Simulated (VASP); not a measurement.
Computed with PBEsol GGA, VASP's PBE PAW potentials (set 64) (plane waves; VASP).

The input files of a VASP run:

File KPOINTS:
```
Automatic
0
gamma
 9 9 9
```

**POSCAR**
```
Be2C
1.0
  0.0000000000   2.0734491979   2.0734491979
  2.0734491979   0.0000000000   2.0734491979
  2.0734491979   2.0734491979   0.0000000000
Be C
2 1
direct
  0.2500000000   0.2500000000   0.2500000000
  0.7500000000   0.7500000000   0.7500000000
  0.0000000000   0.0000000000   0.0000000000
```

INCAR:
```
! general
SYSTEM  = Be2C
PREC    = Accurate
ENCUT   = 620
LREAL   = .False.
LASPH   = .True.   ! aspherical one-centre terms

! electronic loop
EDIFF   = 1E-6
NELM    = 100
ALGO    = Normal   ! blocked Davidson

! smearing
ISMEAR  = 0   ! Gaussian
SIGMA   = 0.05

! functional
GGA     = PS

! ions
IBRION  = 2
NSW     = 40
ISIF    = 3   ! ions, shape and volume
EDIFFG  = -0.02   ! ionic stop
PSTRESS = 450   ! kbar

! output
LWAVE   = .False.
LCHARG  = .False.
```

POTCAR, in this order: Be C (PBE.64 set). Program: vasp_std.

The resulting files:

OSZICAR:
```
       N       E                     dE             d eps       ncg     rms          rms(c)
DAV:   1     0.125069051757E+02    0.12507E+02   -0.47924E+03   560   0.107E+03
DAV:   2    -0.189893644391E+02   -0.31496E+02   -0.30322E+02   904   0.165E+02
DAV:   3    -0.194114844763E+02   -0.42212E+00   -0.42212E+00   624   0.191E+01
DAV:   4    -0.194132329070E+02   -0.17484E-02   -0.17484E-02   936   0.141E+00
DAV:   5    -0.194132343305E+02   -0.14235E-05   -0.14235E-05   632   0.209E-02    0.570E+00
DAV:   6    -0.183108405159E+02    0.11024E+01   -0.38892E+00   568   0.115E+01    0.244E+00
DAV:   7    -0.182316798502E+02    0.79161E-01   -0.23483E-01   808   0.371E+00    0.135E+00
DAV:   8    -0.182179422761E+02    0.13738E-01   -0.11396E-02   568   0.142E+00    0.134E-01
DAV:   9    -0.182179599694E+02   -0.17693E-04   -0.78344E-05   880   0.940E-02    0.100E-01
DAV:  10    -0.182179760078E+02   -0.16038E-04   -0.57073E-05   632   0.571E-02    0.874E-03
DAV:  11    -0.182179735238E+02    0.24840E-05   -0.12916E-05   696   0.217E-02    0.180E-03
DAV:  12    -0.182179734806E+02    0.43214E-07   -0.32459E-07   312   0.586E-03
   1 F= -.13210575E+02 E0= -.13210575E+02  d E =-.132106E+02
       N       E                     dE             d eps       ncg     rms          rms(c)
DAV:   1    -0.178924993292E+02    0.32547E+00   -0.16683E+00   592   0.133E+01    0.137E+00
DAV:   2    -0.178439291233E+02    0.48570E-01   -0.16106E-01   576   0.287E+00    0.455E-01
DAV:   3    -0.178407660957E+02    0.31630E-02   -0.20097E-02   664   0.109E+00    0.112E-01
DAV:   4    -0.178405229889E+02    0.24311E-03   -0.49889E-04   640   0.182E-01    0.410E-02
DAV:   5    -0.178404951212E+02    0.27868E-04   -0.73549E-05   696   0.714E-02    0.125E-02
DAV:   6    -0.178404952598E+02   -0.13860E-06   -0.10010E-06   504   0.114E-02
   2 F= -.13225097E+02 E0= -.13225097E+02  d E =-.145213E-01
       N       E                     dE             d eps       ncg     rms          rms(c)
DAV:   1    -0.180428645095E+02   -0.20237E+00   -0.30956E-01   592   0.555E+00    0.598E-01
DAV:   2    -0.180335134892E+02    0.93510E-02   -0.32139E-02   576   0.126E+00    0.192E-01
DAV:   3    -0.180329440010E+02    0.56949E-03   -0.35913E-03   664   0.459E-01    0.480E-02
DAV:   4    -0.180328861563E+02    0.57845E-04   -0.89579E-05   648   0.782E-02    0.168E-02
DAV:   5    -0.180328771142E+02    0.90421E-05   -0.13477E-05   720   0.304E-02    0.518E-03
DAV:   6    -0.180328770721E+02    0.42174E-07   -0.18594E-07   320   0.486E-03
   3 F= -.13249122E+02 E0= -.13249122E+02  d E =-.385464E-01
```

**OUTCAR**
```
------------------------ aborting loop because EDIFF is reached ----------------------------------------
  FORCE on cell =-STRESS in cart. coord.  units (eV):
  Direction    XX          YY          ZZ          XY          YZ          ZX
  --------------------------------------------------------------------------------------
  Total        4.7780161      4.7780161      4.7780161     -0.0000000      0.0000000     -0.0000000
  in kB      449.4601195    449.4601195    449.4601195     -0.0000000      0.0000000     -0.0000000
  external PRESSURE =      -0.5398805 kB  Pullay stress =     450.0000000 kB
  volume of cell :       17.03
      direct lattice vectors                 reciprocal lattice vectors
     0.000000000  2.042109430  2.042109430    -0.244844861  0.244844861  0.244844861
     2.042109430  0.000000000  2.042109430     0.244844861 -0.244844861  0.244844861
     2.042109430  2.042109430 -0.000000000     0.244844861  0.244844861 -0.244844861
  FREE ENERGIE OF THE ION-ELECTRON SYSTEM (eV)
  ---------------------------------------------------
  free  energy   TOTEN  =       -18.0328770721 eV

  energy  without entropy=      -18.0328770721  energy(sigma->0) =      -18.03287707
  enthalpy is  TOTEN    =       -13.2491217417 eV   P V=        4.7837553303

 reached required accuracy - stopping structural energy minimisation
```
(Selected blocks of OUTCAR.)

CONTCAR:
```
Be2C
   1.00000000000000
     0.0000000000000000    2.0421094295248343    2.0421094295248343
     2.0421094295248343    0.0000000000000000    2.0421094295248343
     2.0421094295248343    2.0421094295248343   -0.0000000000000000
  Be              C
     2     1
Direct
     0.2500000000000000    0.2500000000000000    0.2500000000000000
     0.7500000000000000    0.7500000000000000    0.7500000000000000
     0.0000000000000000    0.0000000000000000    0.0000000000000000
```

Energy and stress use the plane-wave basis of the starting cell.

The compound is Be2C in the antifluorite structure. This run relaxes it under an external pressure of 45 GPa. Symmetry was kept, so distortions that lower it aren't found.
